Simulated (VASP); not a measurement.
CuAu (L1_0) is relaxed at rising pressure, each step from the one before. Symmetry keeps the cell tetragonal but leaves c/a free: from 0 to 45 GPa, c falls from 3.68 to 3.28 Å and a only from 2.78 to 2.71 Å, which takes the cell from L1_0 part of the way towards the B2 (CsCl) structure. Other phases were not tried. The mesh follows the cell, and a change of mesh leaves a small step in the series.

Input:

```yaml
crystal:
  lattice:
    - [2.77879, 0.00000, 0.00000]
    - [0.00000, 2.77879, 0.00000]
    - [0.00000, 0.00000, 3.68234]
  atoms:
    - { symbol: Cu, position: [0.00000, 0.00000, 0.00000] }
    - { symbol: Au, position: [0.50000, 0.50000, 0.50000] }
```

Level of theory: PBEsol GGA, VASP's PBE PAW potentials (set 64) (plane waves; VASP 6.6.1). Settings: 500 eV cut-off, 13×13×10 Γ-centred mesh, first-order Methfessel-Paxton smearing of 0.10 eV, potentials Cu Au.

Unless said otherwise, spin-orbit coupling is left out, though it shifts the bands of the heavy elements here.

| P (GPa) | V (Å³/atom) | H − H(0) (eV/atom) | space group | gap on the mesh (eV) | k-mesh |
|---|---|---|---|---|---|
| 0 | 14.22 | 0.000 | P4/mmm | 0.00 | 13×13×10 |
| 5 | 13.83 | 0.438 | P4/mmm | 0.00 | 13×13×10 |
| 10 | 13.51 | 0.865 | P4/mmm | 0.00 | 13×13×10 |
| 20 | 12.97 | 1.692 | P4/mmm | 0.00 | 13×13×10 |
| 30 | 12.52 | 2.485 | P4/mmm | 0.00 | 13×13×11 |
| 45 | 12.01 | 3.635 | P4/mmm | 0.00 | 14×14×11 |

Pressures at which the relaxation failed are left out.
